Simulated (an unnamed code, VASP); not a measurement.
# In3GaP4: VASP beside the unnamed code, part 2 of 2

Aim: how closely do two programs agree when they are given the same cell, functional and k mesh? The cell is generated by rule, not measured, and may not be a known phase. The cell is taken from a series of runs on this material, whose earlier steps may have relaxed, scaled, displaced or heated it; both programs get it as it stands.

VASP 6.6.1 and the unnamed code.

So far. Step 2 (VASP: single point, r2SCAN): The run ends at a pressure of 2.99 GPa, with forces up to 0.044 eV/Å.

The structure was built from a prototype and need not be the compound's stable phase.

**3. The unnamed code: single point, r2SCAN**

Level of this step: the unnamed code beside VASP: Kohn-Sham DFT, plane waves, r2SCAN (unnamed code).

The unnamed code runs on its PAW soft_1 files.

The same cell, functional and mesh now go to the unnamed code, which takes its cutoff from its data sets.

Input file input.yaml:

```yaml
crystal:
  lattice:
    - [0.0, 5.721329032, -5.721329032]
    - [5.728351558, 5.7170704609, -0.0042585711]
    - [5.728351558, 0.0042585711, -5.7170704609]
  atoms:
    - { symbol: In, position: [0.0008364401, 7.88403e-05, 7.88403e-05] }
    - { symbol: In, position: [0.0009457035, 0.4990542965, -0.0009457035] }
    - { symbol: Ga, position: [0.5000326115, 0.4999673885, -3.26115e-05] }
    - { symbol: In, position: [0.4990058793, 7.88403e-05, 7.88403e-05] }
    - { symbol: In, position: [0.0008364401, 0.5000788403, 0.5000788403] }
    - { symbol: In, position: [0.0009457035, -0.0009457035, 0.4990542965] }
    - { symbol: Ga, position: [0.5000326115, -3.26115e-05, 0.4999673885] }
    - { symbol: In, position: [0.4990058793, 0.5000788403, 0.5000788403] }
    - { symbol: P, position: [0.8585354847, 0.3804661351, 0.8804661351] }
    - { symbol: P, position: [0.8750773538, 0.8749226462, 0.8749226462] }
    - { symbol: P, position: [0.3850342821, 0.8649657179, 0.8649657179] }
    - { symbol: P, position: [0.3805322451, 0.3804661351, 0.8804661351] }
    - { symbol: P, position: [0.8585354847, 0.8804661351, 0.3804661351] }
    - { symbol: P, position: [0.8750773538, 0.3749226462, 0.3749226462] }
    - { symbol: P, position: [0.3850342821, 0.3649657179, 0.3649657179] }
    - { symbol: P, position: [0.3805322451, 0.8804661351, 0.3804661351] }
kpoints:
  mp_grid: { grid: [4, 4, 4] }
  band_path:
    path:
      - [0.0, 0.0, 0.0]
      - [0.5, 0.0, 0.0]
      - [0.0, 0.5, 0.0]
      - [0.0, 0.0, 0.5]
      - [0.5, 0.5, 0.5]
    npoints: 1
hamiltonian:
  xc: r2scan
  pseudopotentials: { kind: paw, paw: { folder: soft_1 } }
scf:
  occupations: { method: fixed }
  n_extra_bands: 9
output:
  eigenvalues: true
  write_density: true
  write_potential: true
  elf: true
  volumetric_format: npy
```

Command:

```bash
$ dft run input.yaml --threads 4 --pin off --max-ram 17510MiB --backend cpu --events-out ev --progress --plain --runs-dir out
```

Numbers of over 12 decimals in the logs are rounded to 6 here.

The program printed:

```text
scf.n_extra_bands = 9 over 72 filled bands (N_el = 144.0): the run solves 81 bands
Engine: dft, aarch64-unknown-linux-gnu
Pseudopotentials: kind: paw
Pseudopotential: In, paw, valence charge 13, recommended cutoff 500 eV (meta_gga), soft_1/In.paw
Pseudopotential: Ga, paw, valence charge 13, recommended cutoff 500 eV (meta_gga), soft_1/Ga.paw
Pseudopotential: P, paw, valence charge 5, recommended cutoff 500 eV (meta_gga), soft_1/P.paw
Functional definition: r2SCAN
  parameter k0 = 0.174
  parameter k1 = 0.065
  parameter a1 = 4.9479
  exchange = r2scan_x(k0 = k0, k1 = k1, a1 = a1)
  correlation = r2scan_c
Crystal: 16 atoms, lattice volume = 374.461 Å³
Basis set: ecut = 500 eV, 9481 PW (Γ), exchange–correlation on 240×240×240 points (64 copies of the dense FFT grid, shifted against one another)
Bands: 81, of which v1, the nominal top of the filled ones, is band 72 counted from 1 (71 counted from 0)
Symmetry: 8 space group operations
Space group: Amm2 (ITA 38), of the structure as read, at distance tolerance 7.2e-5 Å
k-points: 18 of 64 (time reversal used)
Non-local potential: In, projectors of the file, l = 0: 2, l = 1: 2, l = 2: 2, l = 3: 1
Non-local potential: Ga, projectors of the file, l = 0: 2, l = 1: 2, l = 2: 3, l = 3: 1
Non-local potential: P, projectors of the file, l = 0: 2, l = 1: 2, l = 2: 1
PAW form: soft (Blöchl's): semilocal exchange-correlation on the pseudo side does not see the compensation charge
PAW frozen core: In, regenerated for the run's functional (the file was generated under x = pbe(κ = 0.804, μ = 0.219515), c = pbe(β = 0.066725))
PAW frozen core: Ga, regenerated for the run's functional (the file was generated under x = pbe(κ = 0.804, μ = 0.219515), c = pbe(β = 0.066725))
PAW frozen core: P, regenerated for the run's functional (the file was generated under x = pbe(κ = 0.804, μ = 0.219515), c = pbe(β = 0.066725))
PAW one-centre angular grid: In, 590 points (default); XC on 160 Gauss nodes
PAW one-centre angular grid: Ga, 590 points (default); XC on 160 Gauss nodes
PAW one-centre angular grid: P, 302 points (default); XC on 160 Gauss nodes
Initial density: superposition of atomic densities (chi_scale 0.1, normalization cell, long waves kept (reshape's long-wave potential 0.02 eV rms))
Initial wavefunctions: pseudopotential atomic-orbital guess
Functional: x = r2scan, c = r2scan; τ floored in thin density (d = 2e-4 eV/Å³)
SCF iter   1: F=—  HF=-47331.766543 eV  |F-HF|=—  |Δ(HF+E_count)|=         —  Δρ=3.97e-2  dr2=6.41e0  dr2_τ=1.98e-1  ethr=3.10e-3  ⟨swp⟩=5.2  Hψ=5835  notcnv=0  defer=79
preconditioner: auto → Resta (q_TF=auto, 2.327 Å⁻¹)  ε∞=4.0  [insulator: Δε(μ)=1.373 eV  Ē_g=13.401 eV  n_scr=64 (ndim 8)  ℏωp=23.0 eV  f_vac=0.000  ε∞_Penn≈4.0]
SCF iter   2: F=—  HF=-47331.121408 eV  |F-HF|=—  |Δ(HF+E_count)|=   6.45e-1  Δρ=2.28e-2  dr2=1.72e0  dr2_τ=9.93e-3  ethr=3.10e-3  ⟨swp⟩=2.1  Hψ=2141  notcnv=0  defer=99
SCF iter   3: F=—  HF=-47331.218838 eV  |F-HF|=—  |Δ(HF+E_count)|=   9.74e-2  Δρ=3.93e-3  dr2=7.40e-2  dr2_τ=1.93e-3  ethr=1.20e-3  ⟨swp⟩=2.5  Hψ=1900  notcnv=0  defer=121
SCF iter   4: F=—  HF=-47331.222030 eV  |F-HF|=—  |Δ(HF+E_count)|=   3.19e-3  Δρ=1.52e-3  dr2=1.03e-2  dr2_τ=1.83e-4  ethr=5.14e-5  ⟨swp⟩=2.9  Hψ=2774  notcnv=0  defer=126
SCF iter   5: F=—  HF=-47331.216735 eV  |F-HF|=—  |Δ(HF+E_count)|=   5.30e-3  Δρ=7.88e-4  dr2=2.06e-3  dr2_τ=2.75e-5  ethr=7.14e-6  ⟨swp⟩=3.1  Hψ=2777  notcnv=0  defer=126
SCF iter   6: F=—  HF=-47331.216904 eV  |F-HF|=—  |Δ(HF+E_count)|=   1.69e-4  Δρ=2.62e-4  dr2=2.10e-4  dr2_τ=4.10e-6  ethr=1.43e-6  ⟨swp⟩=2.0  Hψ=2766  notcnv=0  defer=126
SCF iter   7: F=—  HF=-47331.216979 eV  |F-HF|=—  |Δ(HF+E_count)|=   7.45e-5  Δρ=3.90e-5  dr2=6.27e-6  dr2_τ=1.49e-7  ethr=1.46e-7  ⟨swp⟩=2.9  Hψ=2880  notcnv=0  defer=123
SCF iter   8: F=—  HF=-47331.216880 eV  |F-HF|=—  |Δ(HF+E_count)|=   9.85e-5  Δρ=1.02e-5  dr2=5.85e-7  dr2_τ=1.70e-8  ethr=4.35e-9  ⟨swp⟩=2.3  Hψ=2767  notcnv=0  defer=120
SCF iter   9: F=-47331.216880 eV  HF=-47331.216880 eV  |F-HF|=1.58e-8  |Δ(HF+E_count)|=   1.17e-7  Δρ=3.11e-6  dr2=4.98e-8  dr2_τ=1.51e-9  ethr=6.94e-11  ⟨swp⟩=14.8  Hψ=6557  notcnv=0
SCF 1 converged in 9 iterations: F = -47331.216880 eV  dr2 = 4.98e-8
  greatest PAW one-centre occupation: 0.993 electrons in one spin orbital (limit 2), on the Ga atom at site 6 (counted from 0), in its partial waves of l = 2
NSCF: frozen V_eff on 5 k-points
SCF converged after 9 iterations
Free energy (F): -47331.216880 eV
Harris-Foulkes:  -47331.216880 eV  (|F-HF|=1.58e-8)
Internal energy: -47331.216880 eV  (E = F + TS)
E sigma→0 (E₀):  -47331.216880 eV
Fermi energy:    7.214734 eV
--- Per-component energies (eV) ---
  E_band       = -467.227248
  E_kinetic    = 2092.121805
  E_local      = -11286.636672  (includes V_loc(G=0)·N_el)
  E_nonlocal   = 2037.871946
  E_hartree    = 5235.642713
  E_xc         = -1450.946337
  E_vxc        = -1207.683429  (∫ρ·V_xc dr)
  E_paw        = -33963.442311  (= ΣΔE_a)
  E_vpaw       = -2642.315819  (= ΣTr[D̂ρ^β])
  E_aug_tail   = -0.000465  (compensation charges beyond the density's cutoff)
  E_vtau       = 68.129884  (kinetic-family band-sum trace: ∫τ·v_τ [+ j·A + Jᵃ·Aᵃ] dr)
  E_ewald      = -9999.587987
  E_core_change = 3.760429  (= ΣΔE_core)
  E_smearing   = -0.000000  (= −TS)
  E_closure    = 0.000000  (closes the sum)
  Σ components = -47331.216880   (vs F -47331.216880, Δ=0.00e0)
--- Band table (eV; the first three rows and the last of 18) ---
  k-point 0: bands = [... 68 lower, 6.2684, 7.1449, 7.1614, 7.2147, 8.3693, 8.8766, 8.9372, 9.0270, ... 5 higher]
  k-point 1: bands = [... 68 lower, 6.2295, 6.2649, 6.9655, 6.9736, 9.0256, 9.2026, 9.4483, 9.4759, ... 5 higher]
  k-point 2: bands = [... 68 lower, 6.5604, 6.5604, 6.5646, 6.5646, 9.2960, 9.2960, 9.9413, 9.9413, ... 5 higher]
  k-point 17: bands = [... 68 lower, 5.9033, 5.9033, 6.1051, 6.1051, 10.5060, 10.5060, 10.7552, 10.7552, ... 5 higher]
```

The job ended after 41 s (4 threads of Arm Neoverse V1, shared host; peak memory 2 GiB).

**4. Side by side**

Known differences besides the potentials themselves: VASP keeps PBE cores, the unnamed code makes them for the functional; fixed occupations in the unnamed code, narrow Gaussian smearing in VASP; the cutoff is 500 eV in the unnamed code and 440 eV in VASP. Total energies have different zeros and are not compared.

The two programs side by side:

```
              quantity  unnamed  VASP  difference
gap on the k mesh (eV)   1.155  1.146      +0.008
```

A gap on the mesh is an upper bound, since the band edges may lie between its points.

**5. What came out**

* difference in gap on the k mesh (single point, r2SCAN): 0.0082 eV

The difference in gap on the k mesh is 0.0082 eV (single point, r2SCAN), within the 0.08 eV picked in this series as the mark of a large difference. Such differences can come from data sets, numerical settings and the points named under the comparisons, not from the functional's error against experiment.

[Lines on the potential files, build, host, timing and source positions are cut from VASP's logs without a mark.]

[Logs are printed without paths, hosts, clocks, repeated set-up lines and the standing remarks that a program may print on its own settings, such as how far it seeks lower states.]

[Hosts, paths, dates, database ids (printed as entryN), source tags and the programs' standing remarks are cut or masked in the printed files.]

[VASP runs that did not converge can be left out without a line of their own.]
